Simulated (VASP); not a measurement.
OSZICAR of a VASP run on ZnS:

**OSZICAR**
```
       N       E                     dE             d eps       ncg     rms          rms(c)
DAV:   1    -0.107586748993E+03   -0.10759E+03   -0.16126E-05  1744   0.325E-02    0.795E-03
DAV:   2    -0.107586748027E+03    0.96620E-06   -0.15689E-05  1592   0.324E-02    0.881E-03
DAV:   3    -0.107586747653E+03    0.37421E-06   -0.21066E-06  1104   0.866E-03    0.835E-03
DAV:   4    -0.107586747678E+03   -0.25204E-07   -0.69789E-07   816   0.283E-03
   1 F= -.10758675E+03 E0= -.10758675E+03  d E =-.686712E-13
```

### Question
Which electronic solver shows in the log?

### Answer
It is blocked Davidson (ALGO = Normal, or the opening steps of other solvers). The INCAR had ALGO = Normal.

### Question
Can the final energy be trusted as converged?

### Answer
Self-consistency was reached. It stopped with EDIFF = 1E-6, NELM = 100 (PBE GGA, plane waves, VASP's PBE PAW potentials (set 64)).

The cell is a thin slab with vacuum, built from ZnS (wurtzite, the high-temperature form): (110) face.
